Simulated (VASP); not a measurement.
Computed with LDA (Ceperley-Alder, Perdew-Zunger), VASP's LDA PAW potentials (set 64) (plane waves; VASP). For the first row: Settings: 400 eV cut-off, 10×10×10 Γ-centred mesh, tetrahedra with Blöchl corrections, potentials Si Ni.

| system | energy (eV/atom) |
|---|---|
| SiNi₃ (space group Pm-3m) | -6.9822 |
| Si (diamond) | -5.9588 |
| Ni (fcc) | -6.5816 |

The references are the elements' solids at the same level; no temperature or zero-point terms are added.

**Question.** What is the formation energy per atom of SiNi3?

**Answer.** The references average (1×(-5.9588) + 3×(-6.5816))/4 = -6.4259 eV, so the formation energy is -6.9822 − (-6.4259) = -0.556 eV/atom.
